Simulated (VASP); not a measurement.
Calculation: PBE GGA, VASP's PBE PAW potentials (set 64) (plane waves; VASP 6.6.1).

VASP ran on this input.

**POSCAR**
```
IrO2
4.505310
  1.0000000000   0.0000000000   0.0000000000
  0.0000000000   1.0000000000   0.0000000000
  0.0000000000   0.0000000000   0.7051035334
Ir O
2 4
Cartesian
  0.5216360000   0.5093650000   0.3370098746
 -0.0109660000  -0.0059430000  -0.0036228220
  0.6773170000   0.6931500000   0.0225795304
  0.3008500000   0.3064950000  -0.0051458456
  0.7930200000   0.1911750000   0.3366192473
  0.2181430000   0.8057590000   0.3702160204
```

### INCAR
```
ALGO=Normal
EDIFF=1E-6
ENCUT=400
GGA=PE
ISIF=2
ISMEAR=0
LASPH=.True.
LCHARG=.False.
LMAXMIX=6
LREAL=.False.
LWAVE=.False.
NELM=100
PREC=Accurate
SIGMA=0.136
SYSTEM=IrO2
```

KPOINTS:
```
Automatic mesh
0
Gamma
5 5 7
0 0 0
```

POTCAR, in this order: Ir O (PBE.64 set). Program: vasp_std.

What VASP printed:

File OSZICAR:
```
       N       E                     dE             d eps       ncg     rms          rms(c)
DAV:   1     0.399322392979E+03    0.39932E+03   -0.18778E+04  4424   0.135E+03
DAV:   2    -0.287455895209E+00   -0.39961E+03   -0.39134E+03  4528   0.434E+02
DAV:   3    -0.475538316224E+02   -0.47266E+02   -0.46261E+02  6436   0.143E+02
DAV:   4    -0.491648660524E+02   -0.16110E+01   -0.16015E+01  5365   0.268E+01
DAV:   5    -0.492133693676E+02   -0.48503E-01   -0.48437E-01  5813   0.465E+00    0.538E+01
DAV:   6    -0.420193285215E+02    0.71940E+01   -0.51436E+01  6674   0.634E+01    0.252E+01
DAV:   7    -0.414016979654E+02    0.61763E+00   -0.84225E+00  6755   0.327E+01    0.162E+01
DAV:   8    -0.415398908376E+02   -0.13819E+00   -0.57184E+00  7380   0.186E+01    0.892E+00
DAV:   9    -0.411934304707E+02    0.34646E+00   -0.28491E+00  7340   0.136E+01    0.157E+00
DAV:  10    -0.411789712722E+02    0.14459E-01   -0.10961E-01  7005   0.295E+00    0.547E-01
DAV:  11    -0.411784711189E+02    0.50015E-03   -0.66243E-03  5351   0.723E-01    0.303E-01
DAV:  12    -0.411780998449E+02    0.37127E-03   -0.21588E-03  6598   0.422E-01    0.104E-01
DAV:  13    -0.411780730129E+02    0.26832E-04   -0.28292E-04  6662   0.155E-01    0.589E-02
DAV:  14    -0.411780895419E+02   -0.16529E-04   -0.10126E-04  5380   0.766E-02    0.336E-02
DAV:  15    -0.411780901179E+02   -0.57594E-06   -0.16806E-05  5564   0.381E-02    0.850E-03
DAV:  16    -0.411780905331E+02   -0.41527E-06   -0.46456E-06  3953   0.154E-02
   1 F= -.41178091E+02 E0= -.41162592E+02  d E =-.309962E-01
```

OUTCAR:
```
------------------------ aborting loop because EDIFF is reached ----------------------------------------
  FORCE on cell =-STRESS in cart. coord.  units (eV):
  Direction    XX          YY          ZZ          XY          YZ          ZX
  --------------------------------------------------------------------------------------
  Total        1.3991308      3.3316489      2.3329457     -0.0471227     -1.7147519     -3.5214579
  in kB       34.7649780     82.7833277     57.9679964     -1.1708844    -42.6073905    -87.4996187
  external PRESSURE =      58.5054340 kB  Pullay stress =       0.0000000 kB
  volume of cell :       64.48
      direct lattice vectors                 reciprocal lattice vectors
     4.505310000  0.000000000  0.000000000     0.221960309  0.000000000  0.000000000
     0.000000000  4.505310000  0.000000000     0.000000000  0.221960309  0.000000000
     0.000000000  0.000000000  3.176710000     0.000000000  0.000000000  0.314791089
  FREE ENERGIE OF THE ION-ELECTRON SYSTEM (eV)
  ---------------------------------------------------
  free  energy   TOTEN  =       -41.1780905331 eV

  energy  without entropy=      -41.1470943626  energy(sigma->0) =      -41.16259245
```
(Selected blocks of OUTCAR.)

At this cut-off the stress carries a Pulay error, which pulls relaxed volumes low.

The structure comes from a computed database's IrO2 entry; how it stands against other phases isn't given here. The cell was not relaxed at this level, atoms are displaced from their ideal sites.
